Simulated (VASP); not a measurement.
All values below come from SCAN meta-GGA, VASP's PBE PAW potentials (set 64) (plane waves; VASP).

VASP ran on this input.

### POSCAR
```
NbN
1
    0.0000000000     2.1560927175     2.1560927175
    2.1560927175     0.0000000000     2.1560927175
    2.1560927175     2.1560927175     0.0000000000
Nb N
1 1
Direct
  0.0000000000   0.0000000000   0.0000000000
  0.5000000000   0.5000000000   0.5000000000
```

### INCAR
```
ALGO = Normal
EDIFF = 1E-7
ENCUT = 520
ISIF = 2
ISMEAR = 1
LASPH = T
LCHARG = F
LMAXMIX = 4
LMIXTAU = T
LREAL = F
LWAVE = F
METAGGA = SCAN
NELM = 100
PREC = Accurate
SIGMA = 0.1
SYSTEM = NbN
```

File KPOINTS:
```
Automatic mesh
0
Gamma
14 14 14
0 0 0
```

POTCAR, in this order: Nb_sv N (PBE.64 set). Program: vasp_std.

Output

OSZICAR:
```
       N       E                     dE             d eps       ncg     rms          rms(c)
DAV:   1     0.147277346926E+03    0.14728E+03   -0.10772E+04  2720   0.150E+03
DAV:   2    -0.451627855497E+02   -0.19244E+03   -0.18488E+03  3203   0.521E+02
DAV:   3    -0.554171496622E+02   -0.10254E+02   -0.98345E+01  3795   0.104E+02
DAV:   4    -0.560602652108E+02   -0.64312E+00   -0.64072E+00  4170   0.251E+01
DAV:   5    -0.560844991852E+02   -0.24234E-01   -0.24212E-01  3996   0.364E+00    0.159E+01
DAV:   6    -0.432917539291E+02    0.12793E+02   -0.15859E+01  4473   0.532E+01    0.351E+00
DAV:   7    -0.447315383695E+02   -0.14398E+01   -0.11636E+00  3299   0.153E+01    0.211E+00
DAV:   8    -0.445833236920E+02    0.14821E+00   -0.45013E-01  3660   0.968E+00    0.109E+00
DAV:   9    -0.446593286236E+02   -0.76005E-01   -0.16755E-01  3484   0.499E+00    0.460E-01
DAV:  10    -0.446710979966E+02   -0.11769E-01   -0.53782E-02  3009   0.264E+00    0.672E-02
DAV:  11    -0.446853479075E+02   -0.14250E-01   -0.13208E-02  2864   0.157E+00    0.586E-02
DAV:  12    -0.446853887200E+02   -0.40812E-04   -0.90970E-04  3793   0.386E-01    0.253E-02
DAV:  13    -0.446851535033E+02    0.23522E-03   -0.21542E-04  3333   0.216E-01    0.141E-02
DAV:  14    -0.446853534350E+02   -0.19993E-03   -0.11011E-04  2901   0.150E-01    0.104E-02
DAV:  15    -0.446852201723E+02    0.13326E-03   -0.47379E-05  3143   0.104E-01    0.332E-03
DAV:  16    -0.446852366865E+02   -0.16514E-04   -0.49571E-06  3613   0.336E-02    0.131E-03
DAV:  17    -0.446852331475E+02    0.35389E-05   -0.10432E-06  3153   0.132E-02    0.988E-04
DAV:  18    -0.446852348691E+02   -0.17215E-05   -0.21787E-07  2594   0.636E-03    0.284E-04
DAV:  19    -0.446852344524E+02    0.41665E-06   -0.30452E-08  1532   0.260E-03    0.251E-04
DAV:  20    -0.446852341609E+02    0.29156E-06   -0.54270E-09  1472   0.114E-03    0.252E-04
DAV:  21    -0.446852344472E+02   -0.28636E-06   -0.46416E-09  1472   0.112E-03    0.101E-04
DAV:  22    -0.446852344669E+02   -0.19680E-07   -0.18985E-09  1467   0.646E-04
   1 F= -.44685234E+02 E0= -.44685074E+02  d E =-.480725E-03
```

File OUTCAR:
```
------------------------ aborting loop because EDIFF is reached ----------------------------------------
  FORCE on cell =-STRESS in cart. coord.  units (eV):
  Direction    XX          YY          ZZ          XY          YZ          ZX
  --------------------------------------------------------------------------------------
  Total        2.9267784      2.9267784      2.9267784     -0.0000000     -0.0000000     -0.0000000
  in kB      233.9204147    233.9204147    233.9204147     -0.0000000     -0.0000000     -0.0000000
  external PRESSURE =     233.9204147 kB  Pullay stress =       0.0000000 kB
  volume of cell :       20.05
      direct lattice vectors                 reciprocal lattice vectors
     0.000000000  2.156092717  2.156092717    -0.231900973  0.231900973  0.231900973
     2.156092717  0.000000000  2.156092717     0.231900973 -0.231900973  0.231900973
     2.156092717  2.156092717  0.000000000     0.231900973  0.231900973 -0.231900973
 POSITION                                       TOTAL-FORCE (eV/Angst)
 -----------------------------------------------------------------------------------
      0.00000      0.00000      0.00000         0.000000      0.000000      0.000000
      2.15609      2.15609      2.15609        -0.000000     -0.000000     -0.000000
 -----------------------------------------------------------------------------------
    total drift:                                0.000000     -0.000000     -0.000000
  FREE ENERGIE OF THE ION-ELECTRON SYSTEM (eV)
  ---------------------------------------------------
  free  energy   TOTEN  =       -44.6852344669 eV

  energy  without entropy=      -44.6847537419  energy(sigma->0) =      -44.68507423
```
(Selected blocks of OUTCAR.)

The compound is NbN in the rock salt structure, the cubic δ form, which competes with hexagonal ones. This cell is one point of a volume scan, at 0.94 of the reference volume. VASP warned that the highest band is occupied, so more bands are needed.
